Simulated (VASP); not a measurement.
These are PBE GGA, VASP's PBE PAW potentials (set 64) (plane waves; VASP) values and carry that method's errors.

Input for VASP

**POSCAR**
```
HfS2
1
    3.6178220000     0.0000000000     0.0000000000
   -1.8089110000     3.1331260000     0.0000000000
    0.0000000000     0.0000000000     6.0192270000
Hf S
1 2
Direct
  0.0000000000   0.0000000000   0.0000000000
  0.6666670000   0.3333330000   0.7639500000
  0.3333330000   0.6666670000   0.2360500000
```

**INCAR**
```
SYSTEM=HfS2
PREC=Accurate; ENCUT=420; LREAL=F
LASPH=T
EDIFF=1E-09; NELM=100; ALGO=Normal
LMAXMIX=6
ISMEAR=-1; SIGMA=0.01
GGA=PE
ISIF=2
LWAVE=F; LCHARG=F
```

KPOINTS:
```
Automatic mesh
0
Gamma
 9 9 5
0 0 0
```

POTCAR, in this order: Hf_pv S (PBE.64 set). Program: vasp_std.

The resulting files:

### OSZICAR
```
       N       E                     dE             d eps       ncg     rms          rms(c)
DAV:   1     0.836575959238E+02    0.83658E+02   -0.99726E+03  1548   0.110E+03
DAV:   2    -0.198165402036E+02   -0.10347E+03   -0.10138E+03  1943   0.237E+02
DAV:   3    -0.246157930500E+02   -0.47993E+01   -0.47924E+01  2074   0.476E+01
DAV:   4    -0.246737877515E+02   -0.57995E-01   -0.57981E-01  1971   0.607E+00
DAV:   5    -0.246751470517E+02   -0.13593E-02   -0.13592E-02  2088   0.846E-01    0.513E+01
DAV:   6    -0.229945106226E+02    0.16806E+01   -0.55364E+00  1780   0.119E+01    0.379E+01
DAV:   7    -0.229589187366E+02    0.35592E-01   -0.18496E+00  2004   0.846E+00    0.349E+00
DAV:   8    -0.228943399654E+02    0.64579E-01   -0.32696E-01  1822   0.355E+00    0.184E+00
DAV:   9    -0.228920928086E+02    0.22472E-02   -0.28092E-02  2135   0.111E+00    0.894E-01
DAV:  10    -0.228921062037E+02   -0.13395E-04   -0.28701E-03  2039   0.311E-01    0.368E-01
DAV:  11    -0.228921941594E+02   -0.87956E-04   -0.52677E-04  2076   0.140E-01    0.294E-01
DAV:  12    -0.228921741297E+02    0.20030E-04   -0.89047E-05  2025   0.527E-02    0.780E-02
DAV:  13    -0.228921757705E+02   -0.16408E-05   -0.75566E-06  1934   0.191E-02    0.165E-02
DAV:  14    -0.228921763047E+02   -0.53420E-06   -0.12433E-06  2116   0.744E-03    0.615E-03
DAV:  15    -0.228921763096E+02   -0.49179E-08   -0.97648E-08  2028   0.218E-03    0.640E-04
DAV:  16    -0.228921763266E+02   -0.16948E-07   -0.29059E-08  2102   0.101E-03    0.164E-03
DAV:  17    -0.228921763273E+02   -0.75738E-09   -0.48093E-09  1976   0.437E-04
   1 F= -.22892176E+02 E0= -.22892176E+02  d E =-.577380E-11
```

### OUTCAR
```
------------------------ aborting loop because EDIFF is reached ----------------------------------------
  FORCE on cell =-STRESS in cart. coord.  units (eV):
  Direction    XX          YY          ZZ          XY          YZ          ZX
  --------------------------------------------------------------------------------------
  Total        1.2272874      1.2272876      1.5231017      0.0000000      0.0000000      0.0000000
  in kB       28.8198080     28.8198125     35.7662737      0.0000000      0.0000000      0.0000000
  external PRESSURE =      31.1352981 kB  Pullay stress =       0.0000000 kB
  volume of cell :       68.23
      direct lattice vectors                 reciprocal lattice vectors
     3.617822000  0.000000000  0.000000000     0.276409398  0.159585028  0.000000000
    -1.808911000  3.133126000  0.000000000     0.000000000  0.319170056  0.000000000
     0.000000000  0.000000000  6.019227000     0.000000000  0.000000000  0.166134289
  FREE ENERGIE OF THE ION-ELECTRON SYSTEM (eV)
  ---------------------------------------------------
  free  energy   TOTEN  =       -22.8921763273 eV

  energy  without entropy=      -22.8921763273  energy(sigma->0) =      -22.89217633
```
(Selected blocks of OUTCAR.)

The structure comes from a computed database's HfS2 entry; how it stands against other phases isn't given here. The cell was not relaxed at this level. The run is one of a series of settings (EDIFF = 1E-09, ENCUT = 420, KPOINTS 9×9×5 Γ-centred mesh against the base run), some of them coarse on purpose.
